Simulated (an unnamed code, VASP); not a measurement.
# AlPt (AlPt in the L11 ordering) in two plane-wave programs

One calculation is typed for both programs; each brings its own data sets. How far apart do they land? The cell is generated by rule, not measured, and may not be a known phase. The cell is taken from a series of runs on this material, whose earlier steps may have relaxed, scaled, displaced or heated it; both programs get it as it stands.

Main program and level: unnamed code; plane waves, with VASP 6.6.1 beside it; PBEsol.

The structure was built from a prototype and need not be the compound's stable phase.

### Step 1. Starting point

Symmetry: R-3m, No. 166, trigonal system. The conventional cell has a = 2.893 Å, b = 2.893 Å, c = 12.140 Å, α = 90.00°, β = 90.00°, γ = 120.00°. Al has 6 Pt at 2.62 Å and 6 Al at 2.89 Å nearest. Nearest to Pt lie 6 Al at 2.62 Å and 6 Pt at 2.89 Å. Farther neighbours are not listed.

### Step 2. The unnamed code: relaxation of cell and atoms, PBEsol

The unnamed code runs on its default PAW (the set named soft_2) files.

The relaxed volume is the usual yardstick between codes: in a stiff, nearly cubic crystal its relative difference is about their pressure difference at one cell divided by the bulk modulus.

The input, input.yaml:

```yaml
crystal:
  lattice:
    - [3.7000806348, 1.6545787582, 1.6545787582]
    - [1.6545787582, 3.7000806348, 1.6545787582]
    - [1.6545787582, 1.6545787582, 3.7000806348]
  atoms:
    - { symbol: Al, position: [0.0, 0.0, 0.0] }
    - { symbol: Pt, position: [0.5, 0.5, 0.5] }
kpoints:
  mp_grid: { grid: [12, 12, 12] }
hamiltonian:
  xc: pbesol
scf:
  occupations: { method: methfessel_paxton, width: 0.2 }
output:
  forces: true
  stress: true
  eigenvalues: true
relax:
  adjacent_minimum: "off"
  f_tol: 0.001
  max_steps: 60
  cell: { stress_tol: 0.01 }
```

The run is started by

```bash
$ dft run input.yaml --threads 4 --pin off --max-ram 8192MiB --backend cpu --events-out ev --progress --plain --runs-dir out
```

Numbers of over 12 decimals in the logs are rounded to 6 here.

What it wrote:

```text
basis.fft_grid_basis auto: the FFT boxes are laid along the combinations [[1, 0, -1], [0, 1, -1], [0, 0, 1]] of the cell's own vectors, 2.893, 2.893 and 4.378 Å long. The dense box has 20×20×30 points. Along the cell's own vectors, as sized, it would have 30×30×30, 2.25 times as many. Of the 12 symmetry operations that the crystal satisfies within crystal.symmetry.tolerance (time reversal apart; of a slab, those that [...]
Engine: dft, aarch64-unknown-linux-gnu
Pseudopotentials: kind: paw
Pseudopotential: Al, paw, valence charge 3, recommended cutoff 420 eV (normal), Al.paw
Pseudopotential: Pt, paw, valence charge 18, recommended cutoff 420 eV (normal), Pt.paw
Functional definition: PBEsol
  exchange = pbesol_x
  correlation = pbesol_c
Crystal: 2 atoms, lattice volume = 29.327 Å³
Basis set: ecut = 420 eV, 565 PW (Γ), FFT grids on a1−a3, a2−a3, a3, exchange–correlation on 40×40×60 points (8 copies of the dense FFT grid, shifted against one another)
Bands: 15, of which v1, the nominal top of the filled ones, is band 11 counted from 1 (10 counted from 0)
Symmetry: 12 space group operations
Space group: R-3m (ITA 166), of the structure as read, at distance tolerance 3.1e-5 Å
k-points: 189 of 1728
Non-local potential: Al, projectors of the file, l = 0: 2, l = 1: 2, l = 2: 1
Non-local potential: Pt, projectors of the file, l = 0: 3, l = 1: 2, l = 2: 2, l = 3: 1
PAW form: soft (Blöchl's): semilocal exchange-correlation on the pseudo side does not see the compensation charge
PAW frozen core: Al, regenerated for the run's functional, and the local potential with it (the file was generated under x = pbe(κ = 0.804, μ = 0.219515), c = pbe(β = 0.066725))
PAW frozen core: Pt, regenerated for the run's functional, and the local potential with it (the file was generated under x = pbe(κ = 0.804, μ = 0.219515), c = pbe(β = 0.066725))
PAW one-centre angular grid: Al, 110 points (default); XC on 64 Gauss nodes
PAW one-centre angular grid: Pt, 590 points (default); XC on 64 Gauss nodes
Initial density: superposition of atomic densities (neutral atoms: chi_scale 0, normalization atom), corrected by the library's trained network
Initial wavefunctions: pseudopotential atomic-orbital guess
Functional: x = pbesol(κ = 0.804, μ = 0.123457), c = pbesol(β = 0.046)
SCF iter   1: F=—  HF=-12909.940658 eV  |F-HF|=—  |Δ(HF+E_count)|=         —  Δρ=3.91e-3  dr2=4.30e-3  ethr=1.77e-3  ⟨swp⟩=4.9  Hψ=13277  notcnv=0
preconditioner: auto → none  [metal: Δε(μ)=0.053 eV  Ē_g=10.414 eV  σ=0.200 eV  W_gap=0.22  n_scr=8 (ndim 8)  ℏωp=24.7 eV  f_vac=0.000  D(μ)=0.66/eV (n_scr^D=2)  sad-step TF]
SCF iter   2: F=—  HF=-12909.941290 eV  |F-HF|=—  |Δ(HF+E_count)|=   6.33e-4  S|Δr|=    0.00e0  Δρ=2.54e-3  dr2=2.90e-3  ethr=2.05e-5  ⟨swp⟩=1.9  Hψ=4941  notcnv=0
SCF iter   3: F=—  HF=-12909.940732 eV  |F-HF|=—  |Δ(HF+E_count)|=   5.58e-4  S|Δr|=    0.00e0  Δρ=6.55e-4  dr2=5.02e-5  ethr=1.38e-5  ⟨swp⟩=2.2  Hψ=3749  notcnv=0
SCF iter   4: F=—  HF=-12909.940745 eV  |F-HF|=—  |Δ(HF+E_count)|=   1.30e-5  S|Δr|=    0.00e0  Δρ=8.94e-5  dr2=2.42e-6  ethr=2.39e-7  ⟨swp⟩=2.5  Hψ=4680  notcnv=0
SCF iter   5: F=-12909.940745 eV  HF=-12909.940745 eV  |F-HF|=5.35e-8  |Δ(HF+E_count)|=   4.38e-7  S|Δr|=    0.00e0  Δρ=1.50e-5  dr2=7.65e-8  ethr=4.76e-10  ⟨swp⟩=3.7  Hψ=12157  notcnv=0
the search or the solves at the SCF's close seem to have found levels that the self-consistency loop had missed (the run counts 1). By its estimate they hold under 1e-12 electrons; where the run keeps them, the occupations were computed again with them
SCF 1 converged in 5 iterations: F = -12909.940745 eV  dr2 = 7.65e-8
  greatest PAW one-centre occupation: 1.000 electrons in one spin orbital (limit 2), on the Pt atom at site 1 (counted from 0), in its partial waves of l = 0
relax step   1: F+E_penalty+E_count = -12909.94074479 eV  Δ(F+E_penalty+E_count) = +0.000e0 eV  max|allowed force component| = 1.304e-28 eV/Å  Δτ_max = 0.0000 Å  P = +0.003 GPa  Ω = 29.327 Å³  (5 SCF iters, dr2 threshold 1.00e-7 eV, accepted)
Initial density: handed on by an earlier stage of this run
Initial wavefunctions: pseudopotential atomic-orbital guess (no wavefunctions were taken with the density)
iter 1 solved again at ethr=8.18e-9 eV; its pass at ethr=3.10e-3 eV (dr2=1.72e-6 eV) is discarded
SCF iter   1: F=—  HF=-12909.940728 eV  |F-HF|=—  |Δ(HF+E_count)|=         —  Δρ=1.49e-5  dr2=7.57e-8  ethr=8.18e-9  ⟨swp⟩=3.5  Hψ=21852  notcnv=0
preconditioner: auto → none  [metal: Δε(μ)=0.046 eV  Ē_g=10.437 eV  σ=0.200 eV  W_gap=0.19  n_scr=8 (ndim 8)  ℏωp=24.7 eV  f_vac=0.000  D(μ)=0.67/eV (n_scr^D=2)]
SCF iter   2: F=—  HF=-12909.940745 eV  |F-HF|=—  |Δ(HF+E_count)|=   1.70e-5  S|Δr|=    0.00e0  Δρ=5.61e-6  dr2=7.47e-9  ethr=3.61e-10  ⟨swp⟩=2.2  Hψ=4273  notcnv=0
SCF iter   3: F=—  HF=-12909.940745 eV  |F-HF|=—  |Δ(HF+E_count)|=  2.91e-11  S|Δr|=    0.00e0  Δρ=1.68e-6  dr2=3.56e-10  ethr=3.56e-11  ⟨swp⟩=1.2  Hψ=3052  notcnv=0
SCF iter   4: F=—  HF=-12909.940745 eV  |F-HF|=—  |Δ(HF+E_count)|=  1.60e-10  S|Δr|=    0.00e0  Δρ=2.29e-7  dr2=1.00e-11  ethr=1.69e-12  ⟨swp⟩=2.2  Hψ=4790  notcnv=0
SCF iter   5: F=-12909.940745 eV  HF=-12909.940745 eV  |F-HF|=5.46e-12  |Δ(HF+E_count)|=  1.82e-12  S|Δr|=    0.00e0  Δρ=3.73e-8  dr2=1.80e-13  ethr=1.00e-12  ⟨swp⟩=5.0  Hψ=10038  notcnv=0
SCF 2 converged in 5 iterations: F = -12909.940745 eV  dr2 = 1.80e-13
relax step   2: F+E_penalty+E_count = -12909.94074482 eV  Δ(F+E_penalty+E_count) = -3.218e-8 eV  max|allowed force component| = 2.651e-28 eV/Å  Δτ_max = 0.0000 Å  P = +0.004 GPa  Ω = 29.327 Å³  stress off target by 8.87e-3 GPa  SCF on the basis re-selected at this cell (its energy is not comparable with the rows above)  (5 SCF iters)
basis re-selected at this cell: Δ(F+E_penalty+E_count) = -3.218e-8 eV, ΔP = +0.001 GPa vs the last step (what re-selecting the basis moved, of the pressure what is left beyond the Pulay correction that the steps carried, after the strain that the cell walked since its last selection, with what the two solves' SCF thresholds leave and, on support functions, any second-order correction that the steps lacked; it is no m [...]
SCF converged after 5 iterations
Stability not checked: this state was not tested for a lower state beside it, because cold or Methfessel-Paxton smearing, or corrected tetrahedra, fill the levels in a way that the test cannot read (fill_not_monotonic; see scf.lower_state_search)
Free energy (F): -12909.940745 eV
Harris-Foulkes:  -12909.940745 eV  (|F-HF|=5.46e-12)
Internal energy: -12909.939214 eV  (E = F + TS)
E sigma→0 (E₀):  -12909.940362 eV
Entropy (-TS):   -0.001531 eV (-0.765 meV/atom)
Fermi energy:    16.644927 eV
--- Per-component energies (eV) ---
  E_band       = -222.577794
  E_kinetic    = 664.495416
  E_local      = -2303.159932  (includes V_loc(G=0)·N_el)
  E_nonlocal   = 212.332849
  E_hartree    = 916.291119
  E_xc         = -301.531603
  E_vxc        = -333.926689  (∫ρ·V_xc dr)
  E_paw        = -9771.189071  (= ΣΔE_a)
  E_vpaw       = -294.901856  (= ΣTr[D̂ρ^β])
  E_aug_tail   = 0.000195  (compensation charges beyond the density's cutoff)
  E_ewald      = -2327.484308
  E_core_change = 0.306120  (= ΣΔE_core)
  E_smearing   = -0.001531  (= −TS)
  E_closure    = 0.000000  (closes the sum)
  Σ components = -12909.940745   (vs F -12909.940745, Δ=0.00e0)
--- Forces (eV/Å), atoms counted from 1 ---
  atom   1  Al    -0.00000000    -0.00000000     0.00000000
  atom   2  Pt     0.00000000    -0.00000000     0.00000000
  max |Σ_I F_I| component: 5.47e-28 eV/Å
--- Stress (GPa, compression-positive) ---
        0.004255      -0.004613      -0.004613
       -0.004613       0.004255      -0.004613
       -0.004613      -0.004613       0.004255
  P = ⅓ Tr σ = 0.0043 GPa (0.043 kbar)
--- Band table (eV; the first three rows and the last of 189) ---
  k-point 0: bands = [... 7 lower, 12.8489, 14.1980, 14.1980, 14.8937, 20.1770, 27.9824, 27.9824, 29.5896]
  k-point 1: bands = [... 7 lower, 13.0060, 13.4673, 14.1419, 15.7059, 20.2691, 26.5048, 27.5606, 28.8109]
  k-point 2: bands = [... 7 lower, 12.6946, 13.4522, 13.9987, 16.6940, 20.5904, 24.0339, 26.9278, 27.6042]
  k-point 188: bands = [... 7 lower, 12.8355, 12.8355, 14.3269, 14.3269, 24.8022, 27.9976, 27.9976, 29.8813]
--- Relaxed structure (1 steps of the walk, 1 accepted, 1 SCFs on fresh bases) ---
  F+E_penalty+E_count = -12909.94074482 eV   max|allowed force component| = 2.651e-28 eV/Å   (the final SCF, on the basis selected at the relaxed cell)
  cell:  # Å, volume = 29.3272 Å³
    - [3.7000806348, 1.6545787582, 1.6545787582]
    - [1.6545787582, 3.7000806348, 1.6545787582]
    - [1.6545787582, 1.6545787582, 3.7000806348]
  atoms:
    - { symbol: Al, position: [0.0, 0.0, 0.0] }
    - { symbol: Pt, position: [0.500000, 0.500000, 0.500000] }
```

Elapsed: 2.2 s, on 4 threads of Arm Neoverse V2, shared host; peak memory 0.38 GiB.

(Continued in part 2 of 2.)

[Lines on the potential files, build, host, timing and source positions are cut from VASP's logs without a mark.]

[Logs are printed without paths, hosts, clocks, repeated set-up lines and the standing remarks that a program may print on its own settings, such as how far it seeks lower states.]

[Hosts, paths, dates, database ids (printed as entryN), source tags and the programs' standing remarks are cut or masked in the printed files.]

[VASP runs that did not converge can be left out without a line of their own.]
